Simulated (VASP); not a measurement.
A convergence study with VASP on BAs (zinc blende): one setting is varied, all else stays as given below, so the limit is that of these other settings.

```
AsB
1.0
    0.00000     2.39000     2.39000
    2.39000     0.00000     2.39000
    2.39000     2.39000     0.00000
B As
1 1
Cartesian
  0.00000   0.00000   0.00000
  1.19500   1.19500   1.19500
```

Calculation: LDA (Ceperley-Alder, Perdew-Zunger), VASP's LDA PAW potentials (set 64) (plane waves; VASP). The tightest run used: 700 eV cut-off, 19×19×19 Γ-centred mesh, tetrahedra with Blöchl corrections, potentials B As.

Gaps are read on the run's mesh, which can miss a band edge.

Question: The settings run are 3×3×3 mesh; 4×4×4 mesh; 5×5×5 mesh; 6×6×6 mesh; 7×7×7 mesh; 8×8×8 mesh; 9×9×9 mesh; 10×10×10 mesh; 11×11×11 mesh; 12×12×12 mesh; 13×13×13 mesh; 14×14×14 mesh; 15×15×15 mesh; 16×16×16 mesh; 17×17×17 mesh; 18×18×18 mesh; 19×19×19 mesh. From which on does the energy per atom stay within 0.01 eV/atom of the tightest run?

Answer: From 6×6×6 mesh on: it is off by 0.0096 there and by no more than 0.01 in any finer run, while 5×5×5 mesh is off by 0.0283.
```json
[
 {"setting": "3×3×3 mesh", "E (eV/atom)": "-6.1401", "pressure (GPa)": "-1.11", "gap on the mesh (eV)": "1.165", "irreducible k-points": "4", "difference judged (eV/atom)": "0.3208"},
 {"setting": "4×4×4 mesh", "E (eV/atom)": "-6.3710", "pressure (GPa)": "-2.78", "gap on the mesh (eV)": "1.315", "irreducible k-points": "8", "difference judged (eV/atom)": "0.0898"},
 {"setting": "5×5×5 mesh", "E (eV/atom)": "-6.4326", "pressure (GPa)": "-3.19", "gap on the mesh (eV)": "1.115", "irreducible k-points": "10", "difference judged (eV/atom)": "0.0283"},
 {"setting": "6×6×6 mesh", "E (eV/atom)": "-6.4512", "pressure (GPa)": "-3.30", "gap on the mesh (eV)": "1.222", "irreducible k-points": "16", "difference judged (eV/atom)": "0.0096"},
 {"setting": "7×7×7 mesh", "E (eV/atom)": "-6.4574", "pressure (GPa)": "-3.33", "gap on the mesh (eV)": "1.142", "irreducible k-points": "20", "difference judged (eV/atom)": "0.0035"},
 {"setting": "8×8×8 mesh", "E (eV/atom)": "-6.4596", "pressure (GPa)": "-3.33", "gap on the mesh (eV)": "1.139", "irreducible k-points": "29", "difference judged (eV/atom)": "0.0013"},
 {"setting": "9×9×9 mesh", "E (eV/atom)": "-6.4604", "pressure (GPa)": "-3.34", "gap on the mesh (eV)": "1.171", "irreducible k-points": "35", "difference judged (eV/atom)": "0.0005"},
 {"setting": "10×10×10 mesh", "E (eV/atom)": "-6.4607", "pressure (GPa)": "-3.33", "gap on the mesh (eV)": "1.124", "irreducible k-points": "47", "difference judged (eV/atom)": "0.0002"},
 {"setting": "11×11×11 mesh", "E (eV/atom)": "-6.4608", "pressure (GPa)": "-3.33", "gap on the mesh (eV)": "1.155", "irreducible k-points": "56", "difference judged (eV/atom)": "0.0001"},
 {"setting": "12×12×12 mesh", "E (eV/atom)": "-6.4608", "pressure (GPa)": "-3.33", "gap on the mesh (eV)": "1.131", "irreducible k-points": "72", "difference judged (eV/atom)": "0.0000"},
 {"setting": "13×13×13 mesh", "E (eV/atom)": "-6.4608", "pressure (GPa)": "-3.33", "gap on the mesh (eV)": "1.130", "irreducible k-points": "84", "difference judged (eV/atom)": "0.0000"},
 {"setting": "14×14×14 mesh", "E (eV/atom)": "-6.4609", "pressure (GPa)": "-3.33", "gap on the mesh (eV)": "1.143", "irreducible k-points": "104", "difference judged (eV/atom)": "0.0000"},
 {"setting": "15×15×15 mesh", "E (eV/atom)": "-6.4609", "pressure (GPa)": "-3.33", "gap on the mesh (eV)": "1.124", "irreducible k-points": "120", "difference judged (eV/atom)": "0.0000"},
 {"setting": "16×16×16 mesh", "E (eV/atom)": "-6.4609", "pressure (GPa)": "-3.33", "gap on the mesh (eV)": "1.139", "irreducible k-points": "145", "difference judged (eV/atom)": "0.0000"},
 {"setting": "17×17×17 mesh", "E (eV/atom)": "-6.4609", "pressure (GPa)": "-3.33", "gap on the mesh (eV)": "1.127", "irreducible k-points": "165", "difference judged (eV/atom)": "0.0000"},
 {"setting": "18×18×18 mesh", "E (eV/atom)": "-6.4609", "pressure (GPa)": "-3.33", "gap on the mesh (eV)": "1.127", "irreducible k-points": "195", "difference judged (eV/atom)": "0.0000"},
 {"setting": "19×19×19 mesh", "E (eV/atom)": "-6.4609", "pressure (GPa)": "-3.33", "gap on the mesh (eV)": "1.135", "irreducible k-points": "220", "difference judged (eV/atom)": "0.0000"}
]
```

The compound is BAs in the zinc blende structure. The cell was not relaxed at this level.
